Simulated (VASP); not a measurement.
A convergence study with VASP on Ni$_{3}$Ge (space group P1): a few settings are varied, all else stays as given below, so the limit is that of these other settings. The cell's lengths are 1 % over those of the tabulated start and all four atoms are moved off their ideal sites, so it is off equilibrium.

```
Ni3Ge
1.0
    3.56563     0.00000     0.00000
    0.00000     3.56563     0.00000
    0.00000     0.00000     3.56563
Ni Ge
3 1
Cartesian
  1.76822   0.03046   1.79993
  0.00703   1.77626   1.75309
  1.78288   1.78319  -0.00667
  0.06811  -0.02427   0.01929
```

Computed with PBEsol GGA, VASP's PBE PAW potentials (set 64) (plane waves; VASP). The last row used: LREAL = Auto, 600 eV cut-off, 8×8×8 Γ-centred mesh, first-order Methfessel-Paxton smearing of 0.10 eV, potentials Ni Ge_d.

| setting | E (eV/atom) | pressure (GPa) | largest force (eV/Å) | plane waves |
|---|---|---|---|---|
| ENCUT = 300, LREAL = .FALSE., PREC = Normal | -6.1747 | -7.08 | 0.473 | 554 |
| ENCUT = 400, LREAL = .FALSE., PREC = Normal | -6.1696 | … | 0.475 | 840 |
| ENCUT = 500, LREAL = .FALSE., PREC = Normal | -6.1690 | -6.24 | 0.475 | 1189 |
| ENCUT = 600, LREAL = .FALSE., PREC = Normal | -6.1689 | -6.27 | 0.476 | 1528 |
| ENCUT = 300, LREAL = .FALSE., PREC = Accurate | -6.1749 | -7.09 | 0.473 | 554 |
| ENCUT = 400, LREAL = .FALSE., PREC = Accurate | -6.1696 | -6.85 | 0.474 | 840 |
| ENCUT = 500, LREAL = .FALSE., PREC = Accurate | -6.1690 | -6.23 | 0.476 | 1189 |
| ENCUT = 600, LREAL = .FALSE., PREC = Accurate | -6.1689 | -6.27 | 0.476 | 1528 |
| ENCUT = 300, LREAL = Auto, PREC = Normal | -6.1749 | -7.15 | 0.470 | 554 |
| ENCUT = 400, LREAL = Auto, PREC = Normal | -6.1696 | -6.67 | 0.483 | 840 |
| ENCUT = 500, LREAL = Auto, PREC = Normal | -6.1689 | -6.23 | 0.477 | 1189 |
| ENCUT = 600, LREAL = Auto, PREC = Normal | -6.1698 | -6.23 | 0.481 | 1528 |
| ENCUT = 300, LREAL = Auto, PREC = Accurate | -6.1751 | -7.08 | 0.472 | 554 |
| ENCUT = 400, LREAL = Auto, PREC = Accurate | -6.1698 | -6.84 | 0.474 | 840 |
| ENCUT = 500, LREAL = Auto, PREC = Accurate | -6.1691 | -6.24 | 0.476 | 1189 |
| ENCUT = 600, LREAL = Auto, PREC = Accurate | -6.1693 | -6.27 | 0.477 | 1528 |

Problem. What belongs in the gaps?

Solution. 
- ENCUT = 400, LREAL = .FALSE., PREC = Normal, pressure (GPa): -6.86

Left out are rungs that failed or repeat a setting and relaxations that didn't move; long series are thinned to 24 rows.

The structure comes from a computed database's Ni3Ge entry; how it stands against other phases isn't given here. The cell was not relaxed at this level, it is distorted from the ideal structure. The run is not spin-polarised, so no magnetic state was tried.
